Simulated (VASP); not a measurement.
TiO$_{2}$ (anatase): the mBJ gap over mesh and path against the volume, with shape and ions relaxed at each volume; LDA's own equilibrium is at 11.072 Å³/atom. VASP (PAW), 520 eV cut-off, 9×9×9 Γ-centred mesh, Gaussian smearing of 0.050 eV, potentials Ti_sv O. mBJ is a potential without an energy functional, so only the levels count. Fit the value as a straight line in ln V.

| V (Å³/atom) | mBJ gap over mesh and path (eV) |
|---|---|
| 10.075 | 2.988 |
| 10.407 | 3.067 |
| 10.739 | 3.150 |
| 11.072 | 3.198 |
| 11.404 | 3.222 |
| 11.736 | 3.218 |

### Question
Fit the rows as the text says and predict the value at 9.743.

### Answer
The slope against ln V is 1.57 eV, an average over these volumes and not the deformation potential at equilibrium: the gap rises steeply with volume at the small volumes and levels off at the largest ones. The line misses the rows by up to 0.040 and gives 2.966 at 9.743. The run gave 2.895, -0.071 from the line.

The compound is TiO2 in the anatase structure, one of several forms; rutile is the usual stable one.
